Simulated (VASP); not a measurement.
```
Ge
1.0
    0.00000     2.88558     2.88558
    2.88558     0.00000     2.88558
    2.88558     2.88558     0.00000
Ge
2
Cartesian
  0.00000   0.00000   0.00000
  1.44279   1.44279   1.44279
```

The base run (VASP): PBE GGA, plane waves, VASP's PBE PAW potentials (set 64). Run with 400 eV cut-off, 7×7×7 Γ-centred mesh, Gaussian smearing of 0.050 eV, potentials Ge_d.

One setting is varied; ΔE counts from the most expensive setting. The base run took about 8 core-seconds. The timings are rough (shared machines, no repeats); factors under 2 mean little.

The pressure holds a Pulay error that is huge at 225 eV and small at high cut-offs, but it doesn't fall steadily: from 350 to 400 eV the pressure moves away from its converged value.

| setting | cost over the base run | electronic steps | ΔE (meV/atom) | pressure (GPa) |
|---|---|---|---|---|
| ENCUT = 225 | within a factor of 2 | 12 | 490.3 | -52.42 |
| ENCUT = 350 | within a factor of 2 | 12 | -1.2 | -0.34 |
| base run | reference | 12 | 0.1 | -0.64 |
| ENCUT = 375 | within a factor of 2 | 12 | -0.4 | -0.51 |
| ENCUT = 575 | within a factor of 2 | 12 | -0.1 | -0.30 |
| ENCUT = 650 | within a factor of 2 | 12 | 0.0 | -0.32 |
| ENCUT = 775 | about 2 times | 12 | 0.0 | -0.29 |
| ENCUT = 800 | about 3 times | 12 | 0.0 | -0.29 |

Left out are runs that failed, have no time on record or changed the cell.

The compound is Ge in the diamond structure. The cell was not relaxed at this level.
